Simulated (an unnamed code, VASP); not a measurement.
**HfTeS: VASP beside the unnamed code**

```
CELL_PARAMETERS angstrom
3.86626 0.00000 0.00000
-1.93313 3.18884 0.00000
0.00000 0.00000 32.00000
ATOMIC_POSITIONS crystal
Hf 0.00000 0.00000 0.50622
S 0.33333 0.66667 0.54993
Te 0.33333 0.66667 0.44385
```

Change from the starting cell: strain along x +0.050, atoms relaxed.

Alike in both runs: task relaxation of the atoms; functional PBE; dispersion D3(BJ); k mesh 12 × 12 × 1; occupations gaussian, width 0.01 eV; no spin polarisation.

|  | VASP | unnamed code |
| --- | --- | --- |
| version | VASP 6.6.1 | unnamed code |
| potentials or method | VASP PAW PBE potentials, release 64 (Hf_pv, S, Te) | scalar-relativistic, plane waves, PAW |
| plane-wave cutoff (eV) | 520 | 420 |
| valence electrons in the cell | 22 | 48 |

The unnamed code gave:

- gap on the k mesh at the Fermi level, each at its own relaxed structure (eV): 0.12
- energy change over the relaxation (meV/atom): -4

Problem. Estimate VASP's values.

Solution. gap on the k mesh at the Fermi level, each at its own relaxed structure (eV): 0.12; energy change over the relaxation (meV/atom): -5.

The two sets of potentials don't hold the same shells in valence. The unnamed code warned: «stress_scf_threshold_loose».

Caveats: spin-orbit coupling is left out, which moves the levels of the heavy elements.
